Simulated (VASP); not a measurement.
OSZICAR of a VASP run on TiSe2 (1T layered):

### OSZICAR
```
       N       E                     dE             d eps       ncg     rms          rms(c)
DAV:   1     0.177675499484E+03    0.17768E+03   -0.10001E+04  1600   0.120E+03
DAV:   2    -0.357762539529E+01   -0.18125E+03   -0.17975E+03  1880   0.327E+02
DAV:   3    -0.189924869362E+02   -0.15415E+02   -0.14661E+02  2448   0.921E+01
DAV:   4    -0.194147853754E+02   -0.42230E+00   -0.42207E+00  2192   0.151E+01
DAV:   5    -0.194312509082E+02   -0.16466E-01   -0.16465E-01  2416   0.236E+00    0.123E+01
DAV:   6    -0.156051079408E+02    0.38261E+01   -0.44289E+01  2296   0.520E+01    0.880E+00
DAV:   7    -0.150753040115E+02    0.52980E+00   -0.16514E+01  2272   0.287E+01    0.402E+00
DAV:   8    -0.150936923890E+02   -0.18388E-01   -0.61565E+00  2088   0.180E+01    0.420E+00
DAV:   9    -0.148780133092E+02    0.21568E+00   -0.35652E+00  2288   0.136E+01    0.105E+00
DAV:  10    -0.148560802644E+02    0.21933E-01   -0.15429E-01  1936   0.297E+00    0.296E-01
DAV:  11    -0.148592269178E+02   -0.31467E-02   -0.70083E-02  2424   0.165E+00    0.461E-01
DAV:  12    -0.148559632812E+02    0.32636E-02   -0.26762E-02  2280   0.125E+00    0.473E-02
DAV:  13    -0.148560487086E+02   -0.85427E-04   -0.74773E-04  1872   0.254E-01    0.446E-02
DAV:  14    -0.148560099536E+02    0.38755E-04   -0.27822E-04  2536   0.121E-01    0.722E-03
DAV:  15    -0.148560122494E+02   -0.22959E-05   -0.14407E-05  2072   0.240E-02    0.934E-03
DAV:  16    -0.148560118346E+02    0.41485E-06   -0.43446E-06  1744   0.167E-02
   1 F= -.14856012E+02 E0= -.14856168E+02  d E =0.468963E-03
```

### Question
Which electronic solver shows in the log?

### Answer
It is blocked Davidson (ALGO = Normal, or the opening steps of other solvers). The INCAR had ALGO = Normal.

### Question
Can the final energy be trusted as converged?

### Answer
The calculation finished and met its thresholds. It stopped with EDIFF = 1E-6, NELM = 100 (PBE GGA + U (Dudarev), plane waves, VASP's PBE PAW potentials (set 64)).

The compound is TiSe2 in the 1T layered structure. The cell was not relaxed at this level. The run is one of a series of settings (LDAU = .TRUE., LDAUJ = 0 0, LDAUL = 2 -1, LDAUTYPE = 2, LDAUU = 5.0 0, LMAXMIX = 2 against the base run), some of them coarse on purpose.
